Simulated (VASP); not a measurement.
# Rb2PtCl6 (Fm-3m) in VASP: further runs

The runs below take Rb2PtCl6 through single point, with LDA+U.

Program: VASP 6.6.1. These are calculated values, not measurements. Logs are shortened: lines on timing, memory, paths and dates and some standing lists are left out, and cuts for length are marked.

## (1) The structure

The structure is cubic, space group Fm-3m (No. 225). Conventional cell: a = 9.884 Å, b = 9.884 Å, c = 9.884 Å, α = 90.00°, β = 90.00°, γ = 90.00°. Around Rb (site symmetry -43m) lie 12 Cl at 3.49 Å. Around Pt (site symmetry m-3m) lie 6 Cl at 2.42 Å. Cl (site symmetry 4mm) has 1 Pt at 2.42 Å as nearest neighbours.

The cell was built by a generator and needn't be a form met in nature.

## (2) Single point, LDA+U, collinear spin, typed start

The input, INCAR:

```
  ALGO = Fast
  EDIFF = 1E-6
  ENCUT = 520
  GGA = CA
  ISIF = 2
  ISMEAR = 0
  ISPIN = 2
  LASPH = T
  LCHARG = F
  LDAU = T
  LDAUJ = 0 0 0
  LDAUL = -1 2 -1
  LDAUPRINT = 1
  LDAUTYPE = 2
  LDAUU = 0 4 0
  LMAXMIX = 4
  LORBIT = 11
  LREAL = F
  LWAVE = F
  MAGMOM = 0 0 4 0 0 0 0 0 0
  NBANDS = 49
  NELM = 150
  PREC = Accurate
  SIGMA = 0.05
```

The input, KPOINTS:

```
k-points
0
Gamma
  4 4 4
```

The input, POSCAR:

```
Rb2PtCl6
1.0
    0.0000000000      4.9420011600      4.9420011600
    4.9420011600      0.0000000000      4.9420011600
    4.9420011600      4.9420011600      0.0000000000
Rb Pt Cl
2 1 6
Direct
    0.2500000000      0.2500000000      0.2500000000
    0.7500000000      0.7500000000      0.7500000000
    0.0000000000      0.0000000000      0.0000000000
    0.7550000000      0.2450000000      0.2450000000
    0.2450000000      0.7550000000      0.7550000000
    0.2450000000      0.7550000000      0.2450000000
    0.7550000000      0.2450000000      0.7550000000
    0.2450000000      0.2450000000      0.7550000000
    0.7550000000      0.7550000000      0.2450000000
```

Potentials or basis: VASP PAW LDA potentials, release 64 (Rb_sv, Pt, Cl).

The run is started by

```console
$ cat potpaw_LDA.64/Rb_sv/POTCAR potpaw_LDA.64/Pt/POTCAR potpaw_LDA.64/Cl/POTCAR > POTCAR
$ mpirun -np 1 vasp_std > vasp.out
```

OUTCAR:

```text
EDIFF = 1E-6
   ENCUT = 520
   GGA = CA
   ISIF = 2
   ISMEAR = 0
   ISPIN = 2
   LASPH = T
   LORBIT = 11
   LREAL = F
   NELM = 150
   PREC = Accurate

 ion  position               nearest neighbor table
   1  0.250  0.250  0.250-   4 3.49   7 3.49   5 3.49   6 3.49   5 3.49   7 3.49   4 3.49   6 3.49
                             8 3.49   9 3.49   9 3.49   8 3.49   3 4.28   3 4.28   3 4.28   3 4.28
   2  0.750  0.750  0.750-   5 3.49   7 3.49   4 3.49   6 3.49   4 3.49   7 3.49   5 3.49   6 3.49
                             8 3.49   9 3.49   9 3.49   8 3.49   3 4.28   3 4.28   3 4.28   3 4.28
   3  0.000  0.000  0.000-   4 2.42   5 2.42   6 2.42   7 2.42   8 2.42   9 2.42   2 4.28   2 4.28
                             1 4.28   2 4.28   2 4.28   1 4.28   1 4.28   1 4.28
   4  0.755  0.245  0.245-   3 2.42   2 3.49   1 3.49   2 3.49   1 3.49
   5  0.245  0.755  0.755-   3 2.42   2 3.49   2 3.49   1 3.49   1 3.49
   6  0.245  0.755  0.245-   3 2.42   2 3.49   1 3.49   2 3.49   1 3.49
   7  0.755  0.245  0.755-   3 2.42   2 3.49   2 3.49   1 3.49   1 3.49
   8  0.245  0.245  0.755-   3 2.42   2 3.49   1 3.49   2 3.49   1 3.49
   9  0.755  0.755  0.245-   3 2.42   2 3.49   2 3.49   1 3.49   1 3.49

  LATTYP: Found a face centered cubic cell.
 ALAT       =     9.8840023200

  Lattice vectors:

 A1 = (   0.0000000000,   4.9420011600,   4.9420011600)
 A2 = (   4.9420011600,   0.0000000000,   4.9420011600)
 A3 = (   4.9420011600,   4.9420011600,   0.0000000000)

Analysis of symmetry for initial positions (statically):
=====================================================================
 Subroutine PRICEL returns:
 Original cell was already a primitive cell.

 Routine SETGRP: Setting up the symmetry group for a
 face centered cubic supercell.

 Subroutine GETGRP returns: Found 48 space group operations
 (whereof 48 operations were pure point group operations)
 out of a pool of 48 trial point group operations.

The static configuration has the point symmetry O_h .

Analysis of symmetry for dynamics (positions and initial velocities):
=====================================================================
 Subroutine PRICEL returns:
 Original cell was already a primitive cell.

 Routine SETGRP: Setting up the symmetry group for a
 face centered cubic supercell.

 Subroutine GETGRP returns: Found 48 space group operations
 (whereof 48 operations were pure point group operations)
 out of a pool of 48 trial point group operations.

The dynamic configuration has the point symmetry O_h .

Analysis of structural, dynamic, and magnetic symmetry:
=====================================================================
 Subroutine PRICEL returns:
 Original cell was already a primitive cell.

 Routine SETGRP: Setting up the symmetry group for a
 face centered cubic supercell.

 Subroutine GETGRP returns: Found 48 space group operations
 (whereof 48 operations were pure point group operations)
 out of a pool of 48 trial point group operations.

The overall configuration has the point symmetry O_h .

 Subroutine INISYM returns: Found 48 space group operations
 (whereof 48 operations are pure point group operations),
 and found     1 'primitive' translations

----------------------------------------------------------------------------------------

                                     Primitive cell

  volume of cell :     241.4007

  direct lattice vectors                    reciprocal lattice vectors
     0.000000000  4.942001160  4.942001160    -0.101173590  0.101173590  0.101173590
     4.942001160  0.000000000  4.942001160     0.101173590 -0.101173590  0.101173590
     4.942001160  4.942001160  0.000000000     0.101173590  0.101173590 -0.101173590

  length of vectors
     6.989045066  6.989045066  6.989045066     0.175237799  0.175237799  0.175237799

  position of ions in fractional coordinates (direct lattice)
     0.250000000  0.250000000  0.250000000
     0.750000000  0.750000000  0.750000000
     0.000000000  0.000000000  0.000000000
     0.755000000  0.245000000  0.245000000
     0.245000000  0.755000000  0.755000000
     0.245000000  0.755000000  0.245000000
     0.755000000  0.245000000  0.755000000
     0.245000000  0.245000000  0.755000000
     0.755000000  0.755000000  0.245000000

  ion indices of the primitive-cell ions
   primitive index   ion index
                 1           1
                 2           2
                 3           3
                 4           4
                 5           5
[... 70 lines left out ...]
   NELECT =      70.0000    total number of electrons
   NUPDOWN=      -1.0000    fix difference up-down
   EMIN   =  10.00;   EMAX   =-10.00  energy-range for DOS
   EFERMI =   0.00;   METHOD = LEGACY
   ISMEAR =     0;   SIGMA  =   0.05  broadening in eV -4-tet -1-fermi 0-gaus
   EFERMI_NEDOS =   21; number of points for ismear=-14 and -15
   IALGO  =     68    algorithm
   IMIX   =      4    mixing-type and parameters
     AMIX     =   0.40;   BMIX     =  1.00
     AMIX_MAG =   1.60;   BMIX_MAG =  1.00
  volume/ion in A,a.u.               =      26.82       181.01
  Fermi-wavevector in a.u.,A,eV,Ry     =   1.083581  2.047671 15.975247  1.174148
  Thomas-Fermi vector in A             =   2.219650
   LORBIT       =     11    0 simple, 1 ext, 2 COOP (PROOUT), +10 PAW based schemes
 LDA+U is selected, type is set to LDAUTYPE =  2
   angular momentum for each species LDAUL =    -1    2   -1
   U (eV)           for each species LDAUU =   0.0  4.0  0.0
   J (eV)           for each species LDAUJ =   0.0  0.0  0.0
   GGA     = CA    functional components
   LHFCALC =     F    Hartree Fock is set to
   AEXX    =    0.0000 exact exchange contribution
   IVDW    =     0    specifies the selected vdW correction
   LEPSILON=     F    determine dielectric tensor
   LRPA    =     F    only Hartree local field effects (RPA)
 spin polarized calculation
 RMM-DIIS sequential band-by-band and
 Gauss-broadening in eV      SIGMA  =   0.05
  energy-cutoff  :      520.00
  volume of cell :      241.40
 maximum number of plane-waves:      6588
 NGX is ok and might be reduce to    54
   NGX = 25   NGY = 25   NGZ = 25

 number of electron      69.9999979 magnetization      -0.0002143

atom =   3  type =  2  l = 2

 onsite density matrix

spin component  1

  0.9514 -0.0000  0.0000  0.0000  0.0000
 -0.0000  0.9514  0.0000  0.0000 -0.0000
  0.0000  0.0000  0.5958  0.0000  0.0000
  0.0000  0.0000  0.0000  0.9514 -0.0000
  0.0000 -0.0000  0.0000 -0.0000  0.5958

spin component  2

  0.9514 -0.0000  0.0000  0.0000  0.0000
 -0.0000  0.9514  0.0000  0.0000 -0.0000
  0.0000  0.0000  0.5958  0.0000  0.0000
  0.0000  0.0000  0.0000  0.9514 -0.0000
  0.0000 -0.0000  0.0000 -0.0000  0.5958

 occupancies and eigenvectors

  o =  0.5958  v =  0.0000  0.0000  0.0000  0.0000  0.0000  0.0000  0.0000  0.0111  0.0000 -0.9999      0.0000  0.0000  0.0000  0.0000  0.0000  0.0000  0.0000  0.0000  0.0000  0.0000
  o =  0.5958  v =  0.0000  0.0000  0.0000  0.0000  0.0000  0.0000  0.0000  0.9999 -0.0000  0.0111      0.0000  0.0000  0.0000  0.0000  0.0000  0.0000  0.0000  0.0000  0.0000  0.0000
  o =  0.5958  v =  0.0000 -0.0000  0.0058 -0.0000 -1.0000  0.0000  0.0000  0.0000  0.0000  0.0000      0.0000  0.0000  0.0000  0.0000  0.0000  0.0000  0.0000  0.0000  0.0000  0.0000
  o =  0.5958  v =  0.0000 -0.0000 -1.0000  0.0000 -0.0058  0.0000  0.0000  0.0000  0.0000  0.0000      0.0000  0.0000  0.0000  0.0000  0.0000  0.0000  0.0000  0.0000  0.0000  0.0000
  o =  0.9514  v =  0.0000  0.0000  0.0000  0.0000  0.0000  1.0000  0.0000  0.0000  0.0000  0.0000      0.0000  0.0000  0.0000  0.0000  0.0000  0.0000  0.0000  0.0000  0.0000  0.0000
  o =  0.9514  v =  0.0000  0.0000  0.0000  0.0000  0.0000  0.0000 -0.3686  0.0000  0.9296  0.0000      0.0000  0.0000  0.0000  0.0000  0.0000  0.0000  0.0000  0.0000  0.0000  0.0000
  o =  0.9514  v =  0.0000  0.0000  0.0000  0.0000  0.0000  0.0000  0.9296 -0.0000  0.3686  0.0000      0.0000  0.0000  0.0000  0.0000  0.0000  0.0000  0.0000  0.0000  0.0000  0.0000
  o =  0.9514  v =  0.0000 -0.5317  0.0000  0.8469  0.0000  0.0000  0.0000  0.0000  0.0000  0.0000      0.0000  0.0000  0.0000  0.0000  0.0000  0.0000  0.0000  0.0000  0.0000  0.0000
  o =  0.9514  v =  0.0000  0.8469 -0.0000  0.5317 -0.0000  0.0000  0.0000  0.0000  0.0000  0.0000      0.0000  0.0000  0.0000  0.0000  0.0000  0.0000  0.0000  0.0000  0.0000  0.0000
  o =  0.9514  v =  1.0000  0.0000  0.0000  0.0000  0.0000  0.0000  0.0000  0.0000  0.0000  0.0000      0.0000  0.0000  0.0000  0.0000  0.0000  0.0000  0.0000  0.0000  0.0000  0.0000

 number of electron      69.9999979 magnetization       0.0000838

 Free energy of the ion-electron system (eV)
  ---------------------------------------------------
  ext. energy  EPLUGINS =         0.00000000
  ---------------------------------------------------
  free energy    TOTEN  =       -31.51349973 eV

  energy without entropy =      -31.51349973  energy(sigma->0) =      -31.51349973

 E-fermi :   0.2085     XC(G=0):  -9.0553

 val. band max:       -0.1123380454   @ k =   0.0000   0.0000   0.0000
 cond. band min:       1.1484678687   @ k =   0.5000   0.5000   0.0000
 fundamental gap:      1.2608059142
 Fermi energy:         0.2085183093

 spin component 1

 k-point     1 :       0.0000    0.0000    0.0000
  band No.  band energies     occupation
      1     -23.9881      1.00000
      2     -23.9797      1.00000
      3     -13.9348      1.00000
      4     -13.1852      1.00000
      5     -13.1852      1.00000
      6     -13.1852      1.00000
[... 389 lines left out ...]
     46       9.2309      0.00000
     47       9.3625      0.00000
 Fermi energy:         0.2085183093

 spin component 2

 k-point     1 :       0.0000    0.0000    0.0000
  band No.  band energies     occupation
      1     -23.9881      1.00000
      2     -23.9797      1.00000
      3     -13.9348      1.00000
      4     -13.1852      1.00000
      5     -13.1852      1.00000
      6     -13.1852      1.00000
[... 389 lines left out ...]
     46       9.2393      0.00000
     47       9.3698      0.00000
 [bands above 47 left out]

------------------------ aborting loop because EDIFF is reached ----------------------------------------

  FORCE on cell =-STRESS in cart. coord.  units (eV):
  Direction    XX          YY          ZZ          XY          YZ          ZX
  --------------------------------------------------------------------------------------
  -------------------------------------------------------------------------------------
  Total       -8.6036967     -8.6036967     -8.6036967     -0.0000000      0.0000000      0.0000000
  in kB      -57.1027668    -57.1027668    -57.1027668     -0.0000000      0.0000000      0.0000000
  external PRESSURE =     -57.1027668 kB  Pullay stress =       0.0000000 kB

 VOLUME and BASIS-vectors are now :
 -----------------------------------------------------------------------------
  energy-cutoff  :      520.00
  volume of cell :      241.40
      direct lattice vectors                 reciprocal lattice vectors
     0.000000000  4.942001160  4.942001160    -0.101173590  0.101173590  0.101173590
     4.942001160  0.000000000  4.942001160     0.101173590 -0.101173590  0.101173590
     4.942001160  4.942001160  0.000000000     0.101173590  0.101173590 -0.101173590

 POSITION                                       TOTAL-FORCE (eV/Angst)
 -----------------------------------------------------------------------------------
      2.47100      2.47100      2.47100        -0.000000      0.000000      0.000000
      7.41300      7.41300      7.41300        -0.000000     -0.000000     -0.000000
      0.00000      0.00000      0.00000        -0.000000      0.000000     -0.000000
      2.42158      4.94200      4.94200        -1.389339      0.000000      0.000000
      7.46242      4.94200      4.94200         1.389339      0.000000      0.000000
      4.94200      2.42158      4.94200        -0.000000     -1.389339      0.000000
      4.94200      7.46242      4.94200        -0.000000      1.389339      0.000000
      4.94200      4.94200      2.42158        -0.000000      0.000000     -1.389339
      4.94200      4.94200      7.46242        -0.000000      0.000000      1.389339
 -----------------------------------------------------------------------------------
    total drift:                                0.000000      0.000000      0.000000

  FREE ENERGIE OF THE ION-ELECTRON SYSTEM (eV)
  ---------------------------------------------------
  free  energy   TOTEN  =       -31.5134997306 eV

  energy  without entropy=      -31.5134997306  energy(sigma->0) =      -31.51349973

 total charge

# of ion       s       p       d       tot
------------------------------------------
    1        1.935   5.335   0.019   7.289
    2        1.935   5.335   0.019   7.289
    3        0.555   0.582   8.039   9.176
    4        1.601   3.436   0.000   5.037
    5        1.601   3.436   0.000   5.037
    6        1.601   3.436   0.000   5.037
    7        1.601   3.436   0.000   5.037
    8        1.601   3.436   0.000   5.037
    9        1.601   3.436   0.000   5.037
--------------------------------------------------
tot         14.029  31.868   8.077  53.974

 magnetization (x)

# of ion       s       p       d       tot
------------------------------------------
    1       -0.000   0.000   0.000  -0.000
    2       -0.000   0.000   0.000  -0.000
    3        0.000  -0.000   0.000   0.000
    4       -0.000  -0.000   0.000  -0.000
    5       -0.000  -0.000   0.000  -0.000
    6       -0.000  -0.000   0.000  -0.000
    7       -0.000  -0.000   0.000  -0.000
    8       -0.000  -0.000   0.000  -0.000
    9       -0.000  -0.000   0.000  -0.000
--------------------------------------------------
tot         -0.000  -0.000   0.000   0.000
```

It took 2.6 min on 1 thread of Intel Xeon 6975P-C (Granite Rapids), shared host; peak memory 0.41 GiB.

Results:

```
Free energy                                           : -31.5135 eV
Pressure                                              : -5.7 GPa
Largest force                                         : 1.389 eV/Å
Band gap on the k mesh                                : 1.26 eV, indirect (least direct gap 1.29 eV)
Net moment                                            : 0.00 μB per cell
Valence electrons inside the program's atomic spheres : Rb 7.29; Pt 9.18; Cl 5.04
```

Forces in eV/Å, atoms in the order of the input:
```
Rb   0.000  0.000  0.000
Rb   0.000  0.000  0.000
Pt   0.000  0.000  0.000
Cl  -1.389  0.000  0.000
Cl   1.389  0.000  0.000
Cl   0.000 -1.389  0.000
Cl   0.000  1.389  0.000
Cl   0.000  0.000 -1.389
Cl   0.000  0.000  1.389
```

Eigenvalues of the final occupation matrices:
```tsv
site	spin	trace	eigenvalues
site 3 d	1	4.05	0.60 0.60 0.95 0.95 0.95
site 3 d	2	4.05	0.60 0.60 0.95 0.95 0.95
```

Caveat: spin-orbit coupling is left out, which moves the levels of the heavy elements; forces of over 1 eV/Å show positions far from the minimum, so gaps and moduli don't describe the material at rest. The state reached can hang on the start; a lower one may exist.

## (3) Single point, LDA+U, collinear spin, zero start

The input, INCAR:

```
SYSTEM = Rb2PtCl6
  ALGO = Fast
  EDIFF = 1E-6
  ENCUT = 520
  GGA = CA
  ISIF = 2
  ISMEAR = 0
  ISPIN = 2
  LASPH = .True.
  LCHARG = .False.
  LDAU = .True.
  LDAUJ = 0 0 0
  LDAUL = -1 2 -1
  LDAUPRINT = 1
  LDAUTYPE = 2
  LDAUU = 0 4 0
  LMAXMIX = 4
  LORBIT = 11
  LREAL = .False.
  LWAVE = .False.
  MAGMOM = 0 0 0 0 0 0 0 0 0
  NBANDS = 49
  NELM = 150
  PREC = Accurate
  SIGMA = 0.05
```

The input, KPOINTS:

```
k-points
0
Gamma
  4 4 4
  0 0 0
```

POSCAR is that of step 2.

Potentials or basis: VASP PAW LDA potentials, release 64 (Rb_sv, Pt, Cl).

The run is started by

```console
$ cat potpaw_LDA.64/Rb_sv/POTCAR potpaw_LDA.64/Pt/POTCAR potpaw_LDA.64/Cl/POTCAR > POTCAR
$ mpirun -np 1 vasp_std > vasp.out
```

Wall time 2.5 min (1 thread of Intel Xeon 6975P-C (Granite Rapids), shared host); peak memory 0.41 GiB.

Results (log left out):

```yaml
Free_energy: -31.5135 eV
Pressure: -5.7 GPa
Largest_force: 1.391 eV/Å
Band_gap_on_the_k_mesh: 1.26 eV, indirect (least direct gap 1.29 eV)
Net_moment: 0.00 μB per cell
Valence_electrons_inside_the_program's_atomic_spheres: Rb 7.29; Pt 9.18; Cl 5.04
```

Forces on the atoms (eV/Å):
```
Rb   0.000  0.000  0.000
Rb   0.000  0.000  0.000
Pt   0.000  0.000  0.000
Cl  -1.391  0.000  0.000
Cl   1.391  0.000  0.000
Cl   0.000 -1.391  0.000
Cl   0.000  1.391  0.000
Cl   0.000  0.000 -1.391
Cl   0.000  0.000  1.391
```

Levels at points of the mesh, in eV from the valence-band top:
Spin up:
| k point | band 31 | band 32 | band 33 | band 34 | band 35 | band 36 | band 37 | band 38 | band 39 | band 40 |
| --- | --- | --- | --- | --- | --- | --- | --- | --- | --- | --- |
| (0.00, 0.00, 0.00) | -0.37 | -0.37 | 0.00 | 0.00 | 0.00 | 2.32 | 2.32 | 5.14 | 5.69 | 6.67 |
| (0.50, 0.00, 0.00) | -0.56 | -0.51 | -0.42 | -0.42 | -0.34 | 2.01 | 2.01 | 6.58 | 7.21 | 7.25 |
| (0.50, 0.50, 0.00) | -0.61 | -0.61 | -0.30 | -0.30 | -0.02 | 1.26 | 2.31 | 6.92 | 7.54 | 8.04 |
Spin down:
```tsv
k point	band 32	band 33	band 34	band 35	band 36	band 37	band 38	band 39
(0.00, 0.00, 0.00)	-0.37	0.00	0.00	0.00	2.32	2.32	5.14	5.69
(0.50, 0.00, 0.00)	-0.51	-0.42	-0.42	-0.34	2.01	2.01	6.58	7.21
(0.50, 0.50, 0.00)	-0.61	-0.30	-0.30	-0.02	1.26	2.31	6.92	7.54
```

Eigenvalues of the final occupation matrices:
```csv
site,spin,trace,eigenvalues
site 3 d,1,4.05,0.60 0.60 0.95 0.95 0.95
site 3 d,2,4.05,0.60 0.60 0.95 0.95 0.95
```

Caveat: spin-orbit coupling is left out, which moves the levels of the heavy elements; forces of over 1 eV/Å show positions far from the minimum, so gaps and moduli don't describe the material at rest.
